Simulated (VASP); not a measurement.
Computed with TPSS meta-GGA, VASP's PBE PAW potentials (set 64) (plane waves; VASP).

VASP input:

**INCAR**
```
ALGO  =  Normal
EDIFF  =  1E-7
EDIFFG  =  -0.01
ENCUT  =  520
IBRION  =  2
ISIF  =  4
ISMEAR  =  0
LASPH  =  T
LCHARG  =  F
LMIXTAU  =  T
LREAL  =  F
LWAVE  =  F
METAGGA  =  TPSS
NELM  =  100
NSW  =  30
PREC  =  Accurate
SIGMA  =  0.05
SYSTEM  =  SiC
```

### POSCAR
```
SiC
1.0
  1.5092342970  -2.6140702439   0.0000000000
  1.5092342970   2.6140702439   0.0000000000
  0.0000000000   0.0000000000   4.9547755805
Si C
2 2
Direct
  0.6666670000   0.3333330000   0.4996284708
  0.3333330000   0.6666670000   0.9996284708
  0.6666670000   0.3333330000   0.8753715292
  0.3333330000   0.6666670000   0.3753715292
```

**KPOINTS**
```
Automatic mesh
0
Gamma
8 8 5
0 0 0
```

POTCAR, in this order: Si C (PBE.64 set). Program: vasp_std.

What VASP printed:

### OSZICAR
```
       N       E                     dE             d eps       ncg     rms          rms(c)
DAV:   1     0.279803745081E+02    0.27980E+02   -0.77812E+03   720   0.126E+03
DAV:   2    -0.408822658645E+02   -0.68863E+02   -0.61997E+02  1044   0.209E+02
DAV:   3    -0.439483359931E+02   -0.30661E+01   -0.30443E+01   936   0.435E+01
DAV:   4    -0.439778697353E+02   -0.29534E-01   -0.29515E-01   888   0.509E+00
DAV:   5    -0.439782831733E+02   -0.41344E-03   -0.41338E-03   928   0.561E-01    0.144E+01
DAV:   6    -0.411977218605E+02    0.27806E+01   -0.74591E+00   720   0.345E+01    0.792E+00
DAV:   7    -0.411703232065E+02    0.27399E-01   -0.93502E+00   792   0.207E+01    0.339E+00
DAV:   8    -0.418580100625E+02   -0.68769E+00   -0.13164E+00   796   0.896E+00    0.197E+00
DAV:   9    -0.418409023578E+02    0.17108E-01   -0.18217E-01   856   0.358E+00    0.577E-01
DAV:  10    -0.418446633299E+02   -0.37610E-02   -0.52679E-02   772   0.275E+00    0.161E-01
DAV:  11    -0.418893152042E+02   -0.44652E-01   -0.23442E-02   784   0.171E+00    0.857E-02
DAV:  12    -0.418885953298E+02    0.71987E-03   -0.81238E-04   924   0.300E-01    0.673E-02
DAV:  13    -0.418902629391E+02   -0.16676E-02   -0.12087E-03   772   0.310E-01    0.229E-02
DAV:  14    -0.418902962993E+02   -0.33360E-04   -0.11385E-04   780   0.994E-02    0.778E-03
DAV:  15    -0.418902940740E+02    0.22252E-05   -0.45666E-06   880   0.274E-02    0.601E-03
DAV:  16    -0.418903082111E+02   -0.14137E-04   -0.45615E-06   824   0.227E-02    0.201E-03
DAV:  17    -0.418903077990E+02    0.41214E-06   -0.11163E-07   660   0.386E-03    0.138E-03
DAV:  18    -0.418903083080E+02   -0.50901E-06   -0.50405E-08   540   0.254E-03    0.441E-04
DAV:  19    -0.418903082743E+02    0.33722E-07   -0.55006E-08   448   0.283E-03
   1 F= -.41890308E+02 E0= -.41890308E+02  d E =-.418903E+02
       N       E                     dE             d eps       ncg     rms          rms(c)
DAV:   1    -0.418903321891E+02   -0.23881E-04   -0.49313E-03   864   0.605E-01    0.487E-02
DAV:   2    -0.418902880421E+02    0.44147E-04   -0.13984E-04   912   0.118E-01    0.229E-02
DAV:   3    -0.418902750859E+02    0.12956E-04   -0.59052E-05   884   0.605E-02    0.588E-03
DAV:   4    -0.418902803164E+02   -0.52305E-05   -0.10312E-05   836   0.314E-02    0.339E-03
DAV:   5    -0.418902801019E+02    0.21452E-06   -0.25077E-06   864   0.178E-02    0.225E-03
DAV:   6    -0.418902814645E+02   -0.13626E-05   -0.42077E-07   820   0.732E-03    0.247E-04
DAV:   7    -0.418902807290E+02    0.73548E-06   -0.15754E-07   516   0.493E-03    0.166E-04
DAV:   8    -0.418902812630E+02   -0.53399E-06   -0.30155E-08   432   0.201E-03    0.109E-04
DAV:   9    -0.418902810641E+02    0.19889E-06   -0.23175E-09   388   0.593E-04    0.356E-05
DAV:  10    -0.418902811480E+02   -0.83894E-07   -0.34499E-10   372   0.204E-04
   2 F= -.41890281E+02 E0= -.41890281E+02  d E =0.271263E-04
       N       E                     dE             d eps       ncg     rms          rms(c)
DAV:   1    -0.418903441433E+02   -0.63079E-04   -0.18985E-03   864   0.375E-01    0.302E-02
DAV:   2    -0.418903271320E+02    0.17011E-04   -0.53888E-05   900   0.731E-02    0.142E-02
DAV:   3    -0.418903242097E+02    0.29223E-05   -0.22788E-05   888   0.376E-02    0.362E-03
DAV:   4    -0.418903230859E+02    0.11238E-05   -0.39640E-06   828   0.194E-02    0.211E-03
DAV:   5    -0.418903249942E+02   -0.19083E-05   -0.95472E-07   868   0.109E-02    0.139E-03
DAV:   6    -0.418903242220E+02    0.77224E-06   -0.15032E-07   568   0.451E-03    0.155E-04
DAV:   7    -0.418903248900E+02   -0.66801E-06   -0.69425E-08   452   0.314E-03    0.104E-04
DAV:   8    -0.418903246117E+02    0.27826E-06   -0.10572E-08   384   0.118E-03    0.603E-05
DAV:   9    -0.418903247394E+02   -0.12763E-06   -0.93267E-10   376   0.367E-04    0.224E-05
DAV:  10    -0.418903246807E+02    0.58661E-07   -0.20988E-10   372   0.169E-04
   3 F= -.41890325E+02 E0= -.41890325E+02  d E =-.164064E-04
```

File OUTCAR:
```
------------------------ aborting loop because EDIFF is reached ----------------------------------------
  FORCE on cell =-STRESS in cart. coord.  units (eV):
  Direction    XX          YY          ZZ          XY          YZ          ZX
  --------------------------------------------------------------------------------------
  Total        3.7313503      3.7313496      3.7231248      0.0000000      0.0000000      0.0000000
  in kB      152.9145131    152.9144842    152.5774210      0.0000000      0.0000000      0.0000000
  external PRESSURE =     152.8021394 kB  Pullay stress =       0.0000000 kB
  volume of cell :       39.10
      direct lattice vectors                 reciprocal lattice vectors
     1.509439512 -2.614425679 -0.000000000     0.331248782 -0.191246592 -0.000000000
     1.509439512  2.614425679  0.000000000     0.331248782  0.191246592  0.000000000
     0.000000000 -0.000000000  4.953428440     0.000000000 -0.000000000  0.201880377
  FREE ENERGIE OF THE ION-ELECTRON SYSTEM (eV)
  ---------------------------------------------------
  free  energy   TOTEN  =       -41.8903246807 eV

  energy  without entropy=      -41.8903246807  energy(sigma->0) =      -41.89032468

 reached required accuracy - stopping structural energy minimisation
```
(Selected blocks of OUTCAR.)

### CONTCAR
```
SiC
   1.00000000000000
     1.5094395120866451   -2.6144256785942090   -0.0000000000000000
     1.5094395120866451    2.6144256785942090    0.0000000000000000
     0.0000000000000000   -0.0000000000000000    4.9534284396508230
  Si              C
     2     2
Direct
     0.6666669999999968    0.3333330000000032    0.4996681709373282
     0.3333330000000032    0.6666669999999968    0.9996681709373282
     0.6666669999999968    0.3333330000000032    0.8753318290626718
     0.3333330000000032    0.6666669999999968    0.3753318290626718
```

**OUTCAR**
```
 val. band max:        8.8960040584   @ k =   0.0000   0.0000   0.0000

 cond. band min:      11.2941950481   @ k =   0.3750   0.2500   0.0000


 Fermi energy:         9.1731600838

 k-point     1 :       0.0000    0.0000    0.0000
  band No.  band energies     occupation
      1      -7.4150      2.00000
      2      -3.6255      2.00000
      3      -0.2160      2.00000
      4       7.5655      2.00000
      5       7.5656      2.00000
      6       8.7785      2.00000
      7       8.8960      2.00000
      8       8.8960      2.00000
      9      14.3321      0.00000
     10      15.7707      0.00000
     11      16.1696      0.00000
     12      16.1696      0.00000

 k-point     2 :       0.1250    0.0000    0.0000
  band No.  band energies     occupation
      1      -7.1288      2.00000
      2      -3.3863      2.00000
      3       0.0543      2.00000
      4       6.1357      2.00000
      5       7.1080      2.00000
      6       7.9204      2.00000
      7       8.5924      2.00000
      8       8.7487      2.00000
      9      14.6050      0.00000
     10      15.8516      0.00000
     11      16.5619      0.00000
     12      16.7329      0.00000

 k-point     3 :       0.2500    0.0000    0.0000
  band No.  band energies     occupation
      1      -6.2890      2.00000
      2      -2.7309      2.00000
      3       0.8125      2.00000
      4       3.5774      2.00000
      5       5.8682      2.00000
      6       6.2958      2.00000
      7       7.8677      2.00000
      8       8.3038      2.00000
      9      13.2382      0.00000
     10      14.9241      0.00000
     11      16.9819      0.00000
     12      17.1394      0.00000

 k-point     4 :       0.3750    0.0000    0.0000
  band No.  band energies     occupation
      1      -4.9864      2.00000
      2      -2.0755      2.00000
      3       1.0899      2.00000
      4       2.3821      2.00000
      5       3.7323      2.00000
      6       5.6807      2.00000
...
```

The compound is SiC in the wurtzite structure, the rare 2H polytype. This cell is one point of a volume scan, at 0.94 of the reference volume. Symmetry was kept, so distortions that lower it aren't found. The band edges are read on the 8 × 8 × 5 mesh, which misses K (1/3, 1/3, 0), where 2H-SiC has its conduction band minimum. The printed minimum is at a mesh point near K, so the gap from these edges is somewhat too wide.
